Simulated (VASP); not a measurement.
Computed with LDA (Ceperley-Alder, Perdew-Zunger), VASP's LDA PAW potentials (set 64) (plane waves; VASP).

A VASP calculation is set up with these files.

POSCAR:
```
N2
1
    5.4821170000     0.0000000000     0.0000000000
    0.0000000000     5.4821170000     0.0000000000
    0.0000000000     0.0000000000     5.4821170000
N
8
Direct
  0.0574000000   0.0574000000   0.0574000000
  0.9426000000   0.9426000000   0.9426000000
  0.4426000000   0.9426000000   0.5574000000
  0.5574000000   0.0574000000   0.4426000000
  0.5574000000   0.4426000000   0.9426000000
  0.4426000000   0.5574000000   0.0574000000
  0.9426000000   0.5574000000   0.4426000000
  0.0574000000   0.4426000000   0.5574000000
```

INCAR:
```
ALGO = Normal
EDIFF = 1E-6
ENCUT = 400
ISIF = 2
ISMEAR = 0
LASPH = T
LCHARG = F
LREAL = F
LWAVE = F
NELM = 100
PREC = Accurate
SIGMA = 0.01
SYSTEM = N2
```

**KPOINTS**
```
Automatic mesh
0
Gamma
5 5 5
0.5 0.5 0.5
```

POTCAR, in this order: N (LDA.64 set). Program: vasp_std.

At this cut-off the stress carries a Pulay error, which pulls relaxed volumes low.

Task: Predict the energy per atom (σ→0), pressure, largest force.

Result: 
| Property | Result |
|---|---|
| energy per atom (σ→0) | -8.794 eV/atom |
| pressure | -1.08 GPa |
| largest force | 0.08495 Ry/bohr |

File OSZICAR:
```
...
DAV:   7    -0.703728190782E+02    0.70847E+00   -0.27589E+00   700   0.102E+01    0.269E+00
DAV:   8    -0.703499940703E+02    0.22825E-01   -0.23460E-01   702   0.290E+00    0.459E-01
DAV:   9    -0.703491001040E+02    0.89397E-03   -0.12281E-02   723   0.671E-01    0.209E-01
DAV:  10    -0.703491348415E+02   -0.34737E-04   -0.25405E-03   670   0.309E-01    0.946E-02
DAV:  11    -0.703490352350E+02    0.99607E-04   -0.29647E-04   735   0.113E-01    0.934E-03
DAV:  12    -0.703490364400E+02   -0.12050E-05   -0.19072E-05   791   0.261E-02    0.133E-02
DAV:  13    -0.703490367066E+02   -0.26658E-06   -0.89676E-07   562   0.715E-03
   1 F= -.70349037E+02 E0= -.70349037E+02  d E =-.240088E-42
```

The structure comes from a computed database's N2 entry; how it stands against other phases isn't given here. The cell was not relaxed at this level. The run is one of a series of settings (GGA removed, POTCAR N (LDA.64 set) against the base run), some of them coarse on purpose.
